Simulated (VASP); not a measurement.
# MgTe: band edges against strain on one scale

MgTe, interface, 64 atoms in the cell. PBE, strained superlattice; PAW potentials Te, Mg (PBE set).

Units of each material: 4; Strain of each half: 0.01.

## Input

INCAR.step1:
```
PREC = Accurate
ENCUT = 300
EDIFF = 1E-7
ISMEAR = 0
SIGMA = 0.05
ALGO = Normal
LREAL = False
LASPH = True
NELM = 100
LWAVE = False
LCHARG = False
IBRION = 2
NSW = 30
ISIF = 3
EDIFFG = -0.005
KPAR = 4
```

INCAR.step2:
```
PREC = Accurate
ENCUT = 250
EDIFF = 1E-6
ISMEAR = 0
SIGMA = 0.05
ALGO = Normal
LREAL = False
LASPH = True
NELM = 100
LWAVE = False
LCHARG = False
LVHAR = True
KPAR = 4
```

INCAR.step4, as INCAR.step2 but for:
```
+ NCORE = 1
```

KPOINTS.step1:
```
k-points
0
Gamma
  6 6 3
```

KPOINTS.step2:
```
k-points
0
Gamma
  3 5 3
```

KPOINTS.step4:
```
k-points
0
Gamma
  3 5 1
```

POSCAR.step1:
```
MgTe
1.0
    4.5200000000      0.0000000000      0.0000000000
   -2.2600000000      3.9144348300      0.0000000000
    0.0000000000      0.0000000000      7.3300000000
Te Mg
2 2
Direct
    0.6666666700      0.3333333300      0.8850000000
    0.3333333300      0.6666666700      0.3850000000
    0.6666666700      0.3333333300      0.5000000000
    0.3333333300      0.6666666700      0.0000000000
```

POSCAR.step2:
```
MgTe
1.0
    7.4992349331      0.0000000000      0.0000000000
    0.0000000000      4.6074707864      0.0000000000
    0.0000000000      0.0000000000      7.9005697718
Te Mg
4 4
Direct
    0.8806533940      0.5000000050      0.1666666650
    0.3806533940      0.0000000000      0.3333333350
    0.8806533940      0.0000000050      0.6666666650
    0.3806533940      0.4999999950      0.8333333350
    0.5043466060      0.5000000050      0.1666666650
    0.0043466060      0.0000000000      0.3333333350
    0.5043466060      0.0000000050      0.6666666650
    0.0043466060      0.4999999950      0.8333333350
```

POSCAR.step3:
```
MgTe
1.0
    7.4992349331      0.0000000000      0.0000000000
    0.0000000000      4.6074707864      0.0000000000
    0.0000000000      0.0000000000      8.0601772419
Te Mg
4 4
Direct
    0.8806533940      0.5000000050      0.1666666650
    0.3806533940      0.0000000000      0.3333333350
    0.8806533940      0.0000000050      0.6666666650
    0.3806533940      0.4999999950      0.8333333350
    0.5043466060      0.5000000050      0.1666666650
    0.0043466060      0.0000000000      0.3333333350
    0.5043466060      0.0000000050      0.6666666650
    0.0043466060      0.4999999950      0.8333333350
```

POSCAR.step4:
```
MgTe
1.0
    7.4992349331      0.0000000000      0.0000000000
    0.0000000000      4.6074707864      0.0000000000
    0.0000000000      0.0000000000     63.8429880548
Te Mg
32 32
Direct
    0.8806533940      0.5000000050      0.0206250000
    0.3806533940      0.0000000000      0.0412500000
    0.8806533940      0.0000000050      0.0825000000
    0.3806533940      0.4999999950      0.1031250000
    0.8806533940      0.5000000050      0.1443750000
    0.3806533940      0.0000000000      0.1650000000
    0.8806533940      0.0000000050      0.2062500000
    0.3806533940      0.4999999950      0.2268750000
    0.8806533940      0.5000000050      0.2681250000
    0.3806533940      0.0000000000      0.2887500000
    0.8806533940      0.0000000050      0.3300000000
    0.3806533940      0.4999999950      0.3506250000
    0.8806533940      0.5000000050      0.3918750000
    0.3806533940      0.0000000000      0.4125000000
    0.8806533940      0.0000000050      0.4537500000
    0.3806533940      0.4999999950      0.4743750000
    0.8806533940      0.5000000050      0.5160416660
    0.3806533940      0.0000000000      0.5370833340
    0.8806533940      0.0000000050      0.5791666660
    0.3806533940      0.4999999950      0.6002083340
    0.8806533940      0.5000000050      0.6422916660
    0.3806533940      0.0000000000      0.6633333340
    0.8806533940      0.0000000050      0.7054166660
    0.3806533940      0.4999999950      0.7264583340
    0.8806533940      0.5000000050      0.7685416660
    0.3806533940      0.0000000000      0.7895833340
    0.8806533940      0.0000000050      0.8316666660
    0.3806533940      0.4999999950      0.8527083340
    0.8806533940      0.5000000050      0.8947916660
    0.3806533940      0.0000000000      0.9158333340
    0.8806533940      0.0000000050      0.9579166660
    0.3806533940      0.4999999950      0.9789583340
    0.5043466060      0.5000000050      0.0206250000
    0.0043466060      0.0000000000      0.0412500000
    0.5043466060      0.0000000050      0.0825000000
    0.0043466060      0.4999999950      0.1031250000
    0.5043466060      0.5000000050      0.1443750000
    0.0043466060      0.0000000000      0.1650000000
    0.5043466060      0.0000000050      0.2062500000
    0.0043466060      0.4999999950      0.2268750000
    0.5043466060      0.5000000050      0.2681250000
    0.0043466060      0.0000000000      0.2887500000
    0.5043466060      0.0000000050      0.3300000000
    0.0043466060      0.4999999950      0.3506250000
    0.5043466060      0.5000000050      0.3918750000
    0.0043466060      0.0000000000      0.4125000000
    0.5043466060      0.0000000050      0.4537500000
    0.0043466060      0.4999999950      0.4743750000
    0.5043466060      0.5000000050      0.5160416660
    0.0043466060      0.0000000000      0.5370833340
    0.5043466060      0.0000000050      0.5791666660
    0.0043466060      0.4999999950      0.6002083340
    0.5043466060      0.5000000050      0.6422916660
    0.0043466060      0.0000000000      0.6633333340
    0.5043466060      0.0000000050      0.7054166660
    0.0043466060      0.4999999950      0.7264583340
    0.5043466060      0.5000000050      0.7685416660
    0.0043466060      0.0000000000      0.7895833340
    0.5043466060      0.0000000050      0.8316666660
    0.0043466060      0.4999999950      0.8527083340
    0.5043466060      0.5000000050      0.8947916660
    0.0043466060      0.0000000000      0.9158333340
    0.5043466060      0.0000000050      0.9579166660
    0.0043466060      0.4999999950      0.9789583340
```

Commands (each step's output is kept before the next begins):
```
cat potpaw_PBE.64/Te/POTCAR potpaw_PBE.64/Mg/POTCAR > POTCAR
cp INCAR.step1 INCAR
cp KPOINTS.step1 KPOINTS
cp POSCAR.step1 POSCAR
mpirun -np 4 vasp_std > vasp.out
rm WAVECAR CHG
cp INCAR.step2 INCAR
cp KPOINTS.step2 KPOINTS
cp POSCAR.step2 POSCAR
mpirun -np 4 vasp_std > vasp.out
rm WAVECAR CHG
cp POSCAR.step3 POSCAR
mpirun -np 4 vasp_std > vasp.out
rm WAVECAR CHG
cp INCAR.step4 INCAR
cp KPOINTS.step4 KPOINTS
cp POSCAR.step4 POSCAR
mpirun -np 4 vasp_std > vasp.out
```

## Result

- Valence top per relative strain along the stack (eV): 0.90
- Conduction bottom per relative strain (eV): -3.16
- Valence top by core potentials (eV): 0.90

Limits: the edges are the highest filled and the lowest empty level on the mesh run, without spin-orbit coupling; the atoms keep their relative places in the strained layers; where strain splits an edge, another branch can lead in the pressed half than in the stretched one.

VASP 6.6.1 took 615 s on 4 cores (AMD EPYC 9R14 (Zen 4)), a shared host.
